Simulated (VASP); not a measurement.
# Sc with AM05: from relaxation to properties, part 2 of 4

Aim: relax Sc with AM05, compute its properties on that cell and hold them against experiment. The start is a cell from a database of measured crystal structures.

VASP 6.6.1; AM05; plane waves and PAW (Sc_sv).

Still holding for the runs below: The k-mesh is coarse for a metal.

So far. Step 2 (Full relaxation (AM05)): It ends with forces that vanish by symmetry and a pressure of -0.02 GPa. The volume lies -4.8 % from that of the database's start, which holds the thermal and zero-point expansion of its experiment.

## Step 3: Second relaxation

A relaxation keeps the plane waves of the cell it began with, so it is repeated from the new cell, on a basis made for it. The mesh changes with the cell too.

INCAR reads:

```
SYSTEM = Sc
PREC = Accurate
ENCUT = 400
EDIFF = 1E-06
NELM = 100
ISMEAR = 1
SIGMA = 0.2
LREAL = .FALSE.
ALGO = Normal
GGA = AM
NBANDS = 17
LASPH = .TRUE.
LORBIT = 11
LWAVE = .FALSE.
LCHARG = .FALSE.
KPAR = 2
IBRION = 2
NSW = 60
ISIF = 3
EDIFFG = -0.01
```

POSCAR reads:

```
Sc
1.0
    3.2871324581      0.0000000000      0.0000000000
   -1.6435662291      2.8467402143      0.0000000000
    0.0000000000      0.0000000000      5.0883455680
Sc
2
Direct
    0.3333333333      0.6666666667      0.2500000000
    0.6666666667      0.3333333333      0.7500000000
```

KPOINTS reads:

```
Automatic mesh
0
Gamma
8 8 5
0 0 0
```

PAW data sets: Sc_sv (PBE family, release 64).

Started as:

```sh
> mpirun -np 2 vasp_std
```

Log:

```text
[banner, memory and clock lines left out]
running    2 mpi-ranks, on    1 nodes
 distrk:  each k-point on    1 cores,    2 groups
 distr:  one band on    1 cores,    1 groups

 POSCAR found type information on POSCAR Sc
 POSCAR found :  1 types and       2 ions
 [... a notice as in an earlier step ...]

 LDA part: xc-table for (Slater+PW92), standard interpolation
 POSCAR, INCAR and KPOINTS ok, starting setup
 FFT: planning ... GRIDC
 FFT: planning ... GRID_SOFT
 FFT: planning ... GRID
 WAVECAR not read
 entering main loop
       N       E                     dE             d eps       ncg     rms          rms(c)
DAV:   1     0.319604858456E+03    0.31960E+03   -0.99555E+03  1028   0.115E+03
DAV:   2     0.257406520987E+01   -0.31703E+03   -0.31166E+03  1260   0.554E+02
DAV:   3    -0.139042241874E+02   -0.16478E+02   -0.16025E+02  1673   0.141E+02
DAV:   4    -0.142703020671E+02   -0.36608E+00   -0.36342E+00  1513   0.163E+01
DAV:   5    -0.142795653951E+02   -0.92633E-02   -0.85726E-02  1735   0.188E+00    0.809E+00
DAV:   6    -0.129712027275E+02    0.13084E+01   -0.29986E+00  1308   0.201E+01    0.239E+00
DAV:   7    -0.127986823528E+02    0.17252E+00   -0.76292E-01  1356   0.920E+00    0.856E-01
DAV:   8    -0.127875385085E+02    0.11144E-01   -0.29910E-02  1451   0.228E+00    0.248E-01
DAV:   9    -0.127859961997E+02    0.15423E-02   -0.82693E-03  1413   0.990E-01    0.180E-02
DAV:  10    -0.127860166698E+02   -0.20470E-04   -0.11647E-04  1659   0.151E-01    0.876E-03
DAV:  11    -0.127860152405E+02    0.14293E-05   -0.37433E-06  1262   0.221E-02    0.279E-03
DAV:  12    -0.127860165847E+02   -0.13442E-05   -0.79850E-07   928   0.120E-02    0.128E-03
DAV:  13    -0.127860162762E+02    0.30849E-06   -0.11097E-07   786   0.561E-03
   1 F= -.12786016E+02 E0= -.12781201E+02  d E =-.127860E+02
 curvature:   0.00 expect dE= 0.000E+00 dE for cont linesearch  0.000E+00
 trial: gam= 0.00000 g(F)=  0.177E-46 g(S)=  0.537E-03 ort = 0.000E+00 (trialstep = 0.100E+01)
 search vector abs. value=  0.537E-03
 bond charge predicted
       N       E                     dE             d eps       ncg     rms          rms(c)
DAV:   1    -0.127888735345E+02   -0.28569E-02   -0.14845E-01  1380   0.743E+00    0.376E-01
DAV:   2    -0.127869301281E+02    0.19434E-02   -0.15336E-02  1554   0.205E+00    0.161E-01
DAV:   3    -0.127864105280E+02    0.51960E-03   -0.15084E-03  1700   0.504E-01    0.564E-02
DAV:   4    -0.127863767770E+02    0.33751E-04   -0.10502E-04  1840   0.120E-01    0.145E-02
DAV:   5    -0.127863748827E+02    0.18943E-05   -0.83848E-06  1633   0.360E-02    0.416E-03
DAV:   6    -0.127863745835E+02    0.29920E-06   -0.57007E-07   733   0.131E-02
   2 F= -.12786375E+02 E0= -.12781723E+02  d E =-.358307E-03
[...]
3 F= -.12786411E+02 E0= -.12781831E+02  d E =-.394715E-03
[...]
4 F= -.12786411E+02 E0= -.12781843E+02  d E =-.394957E-03
 curvature:  -0.75 expect dE=-0.597E-04 dE for cont linesearch -0.327E-07
 trial: gam= 0.13963 g(F)=  0.191E-47 g(S)=  0.798E-04 ort = 0.485E-05 (trialstep = 0.109E+01)
 search vector abs. value=  0.916E-04
 bond charge predicted
       N       E                     dE             d eps       ncg     rms          rms(c)
DAV:   1    -0.127871687903E+02   -0.75735E-03   -0.33662E-02  1428   0.341E+00    0.191E-01
DAV:   2    -0.127865653964E+02    0.60339E-03   -0.34129E-03  1491   0.911E-01    0.720E-02
DAV:   3    -0.127864641293E+02    0.10127E-03   -0.35694E-04  1671   0.234E-01    0.283E-02
DAV:   4    -0.127864546479E+02    0.94814E-05   -0.20840E-05  1832   0.585E-02    0.509E-03
DAV:   5    -0.127864540665E+02    0.58135E-06   -0.10683E-06   808   0.150E-02
   5 F= -.12786454E+02 E0= -.12781951E+02  d E =-.428332E-04
 trial-energy change:   -0.000043  1 .order   -0.000042   -0.000088    0.000003
 step:   1.0511(harm=  1.0511)  dis= 0.00000  next Energy=   -12.786454 (dE=-0.423E-04)
 reached required accuracy - stopping structural energy minimisation
```

The job ended after 15 s (2 MPI ranks of Intel Xeon 6975P-C (Granite Rapids), shared host; peak memory 0.28 GiB; 28 s of CPU time).

OUTCAR, selected parts (step 3):

```text
  LATTYP: Found a hexagonal cell.
 ALAT       =     3.2871324581
 C/A-ratio  =     1.5479587856

 Found     30 irreducible k-points:

   ENCUT  =  400.0 eV  29.40 Ry    5.42 a.u.   5.36  5.36  8.30*2*pi/ulx,y,z

   NELECT =      22.0000    total number of electrons

 E-fermi :   3.7885

 k-point     1 :       0.0000    0.0000    0.0000
  band No.  band energies     occupation
    ...
      6     -23.8178      2.00000
      7     -23.8178      2.00000
      8     -23.7869      2.00000
      9      -1.4000      2.00000
     10       2.1054      2.00000
     11       4.4617     -0.00002
     12       5.4144     -0.00000
     13       5.4144     -0.00000
     14       5.6809     -0.00000
     15       5.8839     -0.00000
    ...

 k-point     2 :       0.1250    0.0000    0.0000
  band No.  band energies     occupation
    ...
      6     -23.8625      2.00000
      7     -23.8233      2.00000
      8     -23.7976      2.00000
      9      -1.0537      2.00000
     10       2.3861      2.00000
     11       4.1623     -0.02385
     12       4.9211     -0.00000
     13       5.6664     -0.00000
     14       5.6691     -0.00000
     15       5.9302     -0.00000
    ...

  Total       -0.0005292     -0.0005292     -0.0096486      0.0000000      0.0000000      0.0000000
  in kB       -0.0177529     -0.0177529     -0.3236767      0.0000000      0.0000000      0.0000000
  external PRESSURE =      -0.1197275 kB  Pullay stress =       0.0000000 kB

  energy-cutoff  :      400.00
  volume of cell :       47.76
      direct lattice vectors                 reciprocal lattice vectors
     3.282716497  0.000000000 -0.000000000     0.304625758  0.175875763  0.000000000
    -1.641358248  2.842915880  0.000000000    -0.000000000  0.351751526 -0.000000000
    -0.000000000 -0.000000000  5.117576336     0.000000000 -0.000000000  0.195404999

 POSITION                                       TOTAL-FORCE (eV/Angst)
 -----------------------------------------------------------------------------------
     -0.00000      1.89528      1.27939        -0.000000      0.000000      0.000000
      1.64136      0.94764      3.83818         0.000000     -0.000000      0.000000
 -----------------------------------------------------------------------------------
    total drift:                               -0.000000      0.000000     -0.000000

  FREE ENERGIE OF THE ION-ELECTRON SYSTEM (eV)
  ---------------------------------------------------
  free  energy   TOTEN  =       -12.7864540665 eV

  energy  without entropy=      -12.7729434990  energy(sigma->0) =      -12.78195054

 total charge
# of ion       s       p       d       tot
------------------------------------------
    1        2.279   6.110   1.020   9.408
    2        2.279   6.110   1.020   9.408
--------------------------------------------------
tot          4.558  12.219   2.039  18.817

[... 5 parts as in an earlier step ...]

[... 7 further parts left out ...]
```

The steps of the relaxation:

```
step  energy less that of the first step (eV)  largest force (eV/Å)  pressure (GPa)  volume (Å³)
   1                                   0.0000                0.0000            0.15        47.61
   2                                  -0.0004                0.0000           -0.02        47.77
   3                                  -0.0004                0.0000           -0.07        47.83
   4                                  -0.0004                0.0000           -0.09        47.84
   5                                  -0.0004                0.0000           -0.01        47.76
```

```
conventional cell, symmetrised  before  after  change
                         a (Å)   3.287  3.283  -0.1 %
                         b (Å)   3.287  3.283  -0.1 %
                         c (Å)   5.088  5.118  +0.6 %
              volume (Å³/atom)   23.81  23.88  +0.3 %
```

Final coordinates:

```xyz
2
Lattice="3.2827 0.0000 0.0000 -1.6414 2.8429 0.0000 0.0000 0.0000 5.1176" Properties=species:S:1:pos:R:3 pbc="T T T"
Sc    0.0000    1.8953    1.2794
Sc    1.6414    0.9476    3.8382
```

This step gave:

* free energy (TOTEN): -12.79 eV
* energy at zero smearing: -12.78 eV
* Fermi energy: 3.788 eV
* pressure: -0.01197 GPa
* SCF cycles over all ionic steps: 33

It ends with forces that vanish by symmetry and a pressure of -0.01 GPa.

## Step 4: Single point with fields (AM05)

A single point on the relaxed cell gives a clean self-consistent state, with density, ELF and potential written out.

INCAR, as its differences from that of step 3:

```diff
@@ -14,7 +14,5 @@
 LWAVE = .FALSE.
-LCHARG = .FALSE.
-KPAR = 2
-IBRION = 2
-NSW = 60
-ISIF = 3
-EDIFFG = -0.01
+LCHARG = .TRUE.
+ISIF = 2
+LELF = .TRUE.
+LVHAR = .TRUE.
```

POSCAR reads:

```
Sc
1.0
    3.2827164969      0.0000000000      0.0000000000
   -1.6413582485      2.8429158797      0.0000000000
    0.0000000000      0.0000000000      5.1175763364
Sc
2
Direct
    0.3333333333      0.6666666667      0.2500000000
    0.6666666667      0.3333333333      0.7500000000
```

KPOINTS is that of step 3.

Started as:

```sh
> mpirun -np 2 vasp_std
```

Log:

```text
[banner, memory and clock lines left out]
running    2 mpi-ranks, on    1 nodes
 distrk:  each k-point on    2 cores,    1 groups
 distr:  one band on    1 cores,    2 groups

 POSCAR found type information on POSCAR Sc
 POSCAR found :  1 types and       2 ions
 [... a notice as in an earlier step ...]

 LDA part: xc-table for (Slater+PW92), standard interpolation
|                                                                             |
|           W    W    AA    RRRRR   N    N  II  N    N   GGGG   !!!           |
|           W    W   A  A   R    R  NN   N  II  NN   N  G    G  !!!           |
|           W    W  A    A  R    R  N N  N  II  N N  N  G       !!!           |
|           W WW W  AAAAAA  RRRRR   N  N N  II  N  N N  G  GGG   !            |
|           WW  WW  A    A  R   R   N   NN  II  N   NN  G    G                |
|           W    W  A    A  R    R  N    N  II  N    N   GGGG   !!!           |
|                                                                             |
|     The number of bands has been changed from the values supplied in        |
|     The orbitals not found in the WAVECAR file will be initialized with     |
|     random numbers, which is usually adequate. For correlated               |
|     calculations, however, you should redo the groundstate calculation.     |
|     I found NBANDS = 17. Now, NBANDS = 18.                                  |
|                                                                             |

 POSCAR, INCAR and KPOINTS ok, starting setup
 FFT: planning ... GRIDC
 FFT: planning ... GRID_SOFT
 FFT: planning ... GRID
 WAVECAR not read
 entering main loop
       N       E                     dE             d eps       ncg     rms          rms(c)
DAV:   1     0.310913570526E+03    0.31091E+03   -0.99433E+03  1088   0.109E+03
DAV:   2     0.109318133573E+01   -0.30982E+03   -0.30517E+03  1296   0.526E+02
DAV:   3    -0.140253768639E+02   -0.15119E+02   -0.14535E+02  1738   0.136E+02
DAV:   4    -0.142841772420E+02   -0.25880E+00   -0.25774E+00  1726   0.155E+01
DAV:   5    -0.142869548097E+02   -0.27776E-02   -0.27770E-02  1832   0.177E+00    0.807E+00
DAV:   6    -0.129718504985E+02    0.13151E+01   -0.29854E+00  1432   0.190E+01    0.238E+00
DAV:   7    -0.127992519904E+02    0.17260E+00   -0.76024E-01  1452   0.868E+00    0.858E-01
DAV:   8    -0.127880594104E+02    0.11193E-01   -0.29856E-02  1440   0.216E+00    0.246E-01
DAV:   9    -0.127865428238E+02    0.15166E-02   -0.79454E-03  1486   0.930E-01    0.177E-02
DAV:  10    -0.127865644081E+02   -0.21584E-04   -0.11712E-04  1678   0.141E-01    0.856E-03
DAV:  11    -0.127865627480E+02    0.16601E-05   -0.37883E-06  1422   0.224E-02    0.253E-03
DAV:  12    -0.127865640670E+02   -0.13189E-05   -0.51136E-07   808   0.951E-03    0.132E-03
DAV:  13    -0.127865638472E+02    0.21979E-06   -0.10000E-07   704   0.559E-03
   1 F= -.12786564E+02 E0= -.12782059E+02  d E =-.135143E-01
```

Run time: 5.2 s. Hardware: 2 MPI ranks; peak memory 0.25 GiB; 9.5 s of CPU time.

OUTCAR, selected parts (step 4):

```text
  LATTYP: Found a hexagonal cell.
 ALAT       =     3.2827164969
 C/A-ratio  =     1.5589455688

 Found     30 irreducible k-points:

   k-points           NKPTS =     30   k-points in BZ     NKDIM =     30   number of bands    NBANDS=     18

   ENCUT  =  400.0 eV  29.40 Ry    5.42 a.u.   5.35  5.35  8.35*2*pi/ulx,y,z

   NELECT =      22.0000    total number of electrons

 E-fermi :   3.7885

 k-point     1 :       0.0000    0.0000    0.0000
  band No.  band energies     occupation
    ...
      6     -23.8177      2.00000
      7     -23.8177      2.00000
      8     -23.7864      2.00000
      9      -1.3999      2.00000
     10       2.1055      2.00000
     11       4.4618     -0.00002
     12       5.4144     -0.00000
     13       5.4144     -0.00000
     14       5.6811     -0.00000
     15       5.8839     -0.00000
    ...

 k-point     2 :       0.1250    0.0000    0.0000
  band No.  band energies     occupation
    ...
      6     -23.8624      2.00000
      7     -23.8232      2.00000
      8     -23.7972      2.00000
      9      -1.0537      2.00000
     10       2.3862      2.00000
     11       4.1624     -0.02382
     12       4.9211     -0.00000
     13       5.6663     -0.00000
     14       5.6690     -0.00000
     15       5.9303     -0.00000
    ...

  Total       -0.0032966     -0.0032966     -0.0051100      0.0000000      0.0000000     -0.0000000
  in kB       -0.1105910     -0.1105910     -0.1714222      0.0000000      0.0000000     -0.0000000
  external PRESSURE =      -0.1308681 kB  Pullay stress =       0.0000000 kB

  energy-cutoff  :      400.00
  volume of cell :       47.76
      direct lattice vectors                 reciprocal lattice vectors
     3.282716497  0.000000000  0.000000000     0.304625758  0.175875763  0.000000000
    -1.641358249  2.842915880  0.000000000     0.000000000  0.351751526  0.000000000
     0.000000000  0.000000000  5.117576336     0.000000000  0.000000000  0.195404999

  FREE ENERGIE OF THE ION-ELECTRON SYSTEM (eV)
  ---------------------------------------------------
  free  energy   TOTEN  =       -12.7865638472 eV

  energy  without entropy=      -12.7730495871  energy(sigma->0) =      -12.78205909

[... 6 parts as in an earlier step ...]

[... 6 further parts left out ...]
```

Numbers from this step:

```
SCF cycles : 13
bands      : 18
pressure   : -0.01309 GPa
```

Valence electrons inside each PAW sphere by angular momentum. Sphere charges, by row:

```
atom  s (e)  p (e)  d (e)  tot (e)
 Sc1  2.279   6.11   1.02    9.408
 Sc2  2.279   6.11   1.02    9.408
```

ELF in the ac plane at fractional y = 0.333, with atoms of Sc within 0.2 Å of it. It is the smooth field of the valence electrons, not physical close to the nuclei.

Ten even steps from '0' (0.09) to '9' (0.86):
```
24555320000000001
13554200013432100
02453100257776410
01332002578888741
00221003789999862
00121015799999873
00121015799999873
00221003789999862
01332002578888741
02453100257776410
13554200013432100
24555320000000001
34444332110000112
22222223333333333
10000112456666532
00000001357776531
00000001257887420
00111000247886410
01222100147886310
01222100147886310
00111000247886410
00000001257887420
00000001357776531
10000112456666532
22222223333333333
34444332110000112
```
Columns run along a (3.3 Å), rows up along c (5.1 Å). Atoms in or near the plane, at fractional coordinates: Sc at (0.67, 0.75).

Electrostatic potential energy in the ac plane at fractional y = 0.333, with atoms of Sc within 0.2 Å of it. With pseudopotentials it is smooth inside the atoms' cores, unlike the true potential.

Values in eV, 21 rows by 14 columns, each cell a mean:
```
  0   1   2   2   1   0  -2  -5  -7  -8  -7  -6  -3  -1
 -1   1   2   1   0  -2  -6 -11 -15 -16 -16 -13  -9  -4
 -2   0   1   1  -1  -5 -11 -17 -22 -24 -23 -20 -15  -8
 -4  -1   0   0  -2  -8 -16 -22 -27 -28 -28 -25 -19 -12
 -6  -1   0   0  -3 -10 -18 -25 -28 -29 -29 -27 -22 -14
 -5  -1   0   0  -3 -10 -18 -24 -28 -29 -29 -27 -21 -14
 -4  -1   1   0  -2  -7 -15 -21 -26 -27 -27 -24 -18 -11
 -2   0   1   1  -1  -4 -10 -16 -20 -22 -21 -18 -13  -7
  0   1   2   2   1  -2  -5  -8 -12 -14 -13 -10  -6  -3
  1   1   2   2   1   0  -1  -3  -4  -5  -5  -4  -2  -1
  1   1   1   1   1   1   0   0  -1  -1  -1   0   0   0
  0  -1  -1  -1  -1   0   1   1   1   1   1   1   1   0
 -2  -3  -4  -4  -3  -1   0   1   2   2   2   1   1  -1
 -4  -7  -8  -8  -6  -3  -1   1   2   2   2   1   0  -2
 -6  -9 -11 -10  -8  -5  -2   0   1   2   2   1  -1  -3
 -7 -10 -11 -11  -9  -5  -2   0   1   2   2   1  -1  -3
 -6  -9 -10 -10  -7  -4  -2   0   2   2   2   1   0  -3
 -4  -5  -6  -6  -5  -2  -1   1   2   2   2   1   0  -1
 -1  -2  -3  -3  -2  -1   0   1   2   2   2   1   1   0
  0   0   0   0   0   0   1   1   1   1   1   1   1   0
  1   1   1   1   1   1   0  -1  -1  -2  -1  -1   0   0
```
Columns run along a (3.3 Å; values clipped at the 3rd and 97th percentile), rows up along c (5.1 Å). Atoms in or near the plane, at fractional coordinates: Sc at (0.67, 0.75).

Valence density in the ac plane at fractional y = 0.333, with atoms of Sc within 0.2 Å of it. It is the smooth field of the valence electrons, not physical close to the nuclei.

Values in e/Å³, 21 rows by 14 columns, each cell a mean:
```
0.1 0.1 0.1 0.1 0.1 0.1 0.1 0.2 0.3 0.3 0.3 0.2 0.2 0.1
0.1 0.1 0.1 0.1 0.1 0.2 0.2 0.5 0.8 1.1 1.0 0.6 0.3 0.2
0.1 0.1 0.1 0.1 0.1 0.2 0.5 1.3 2.4 3.3 2.9 1.9 0.8 0.3
0.2 0.1 0.1 0.1 0.1 0.3 1.0 2.7 4.9 6.5 5.9 3.8 1.7 0.5
0.2 0.1 0.1 0.1 0.2 0.4 1.5 3.8 7.0 9.2 8.3 5.4 2.5 0.8
0.2 0.1 0.1 0.1 0.2 0.4 1.3 3.6 6.5 8.5 7.7 5.1 2.3 0.7
0.2 0.1 0.1 0.1 0.1 0.3 0.9 2.3 4.2 5.6 5.1 3.3 1.5 0.5
0.1 0.1 0.1 0.1 0.1 0.2 0.4 1.0 1.9 2.5 2.3 1.4 0.7 0.3
0.1 0.1 0.1 0.1 0.1 0.1 0.2 0.3 0.5 0.7 0.6 0.4 0.2 0.2
0.1 0.1 0.1 0.1 0.1 0.1 0.1 0.2 0.2 0.2 0.2 0.2 0.1 0.1
0.1 0.1 0.1 0.1 0.1 0.1 0.1 0.1 0.1 0.1 0.1 0.1 0.1 0.1
0.1 0.1 0.1 0.1 0.1 0.1 0.1 0.1 0.1 0.1 0.1 0.1 0.1 0.1
0.1 0.2 0.2 0.2 0.2 0.1 0.1 0.1 0.1 0.1 0.1 0.1 0.1 0.1
0.2 0.2 0.3 0.3 0.2 0.2 0.1 0.1 0.1 0.1 0.1 0.1 0.1 0.1
0.2 0.3 0.4 0.4 0.3 0.2 0.2 0.1 0.1 0.1 0.1 0.1 0.1 0.2
0.2 0.4 0.4 0.4 0.3 0.2 0.2 0.1 0.1 0.1 0.1 0.1 0.1 0.2
0.2 0.3 0.4 0.4 0.3 0.2 0.1 0.1 0.1 0.1 0.1 0.1 0.1 0.2
0.2 0.2 0.2 0.2 0.2 0.2 0.1 0.1 0.1 0.1 0.1 0.1 0.1 0.1
0.1 0.1 0.2 0.2 0.1 0.1 0.1 0.1 0.1 0.1 0.1 0.1 0.1 0.1
0.1 0.1 0.1 0.1 0.1 0.1 0.1 0.1 0.1 0.1 0.1 0.1 0.1 0.1
0.1 0.1 0.1 0.1 0.1 0.1 0.1 0.1 0.1 0.1 0.1 0.1 0.1 0.1
```
Columns run along a (3.3 Å), rows up along c (5.1 Å). Atoms in or near the plane, at fractional coordinates: Sc at (0.67, 0.75).

In this run the pressure is -0.01 GPa, small enough to go on.

[end of part 2 of 4]

[Lines on the potential files, build, host, timing and source positions are cut from VASP's logs without a mark.]

[Logs are printed without paths, hosts, clocks, repeated set-up lines and the standing remarks that a program may print on its own settings, such as how far it seeks lower states.]

[Hosts, paths, dates, database ids (printed as entryN), source tags and the programs' standing remarks are cut or masked in the printed files.]

[A measured line is paired with the nearest computed mode of its activity, which favours agreement.]

[In band tables of VASP the shares of atoms and orbitals are scaled to a sum of 1 inside the atoms' spheres.]
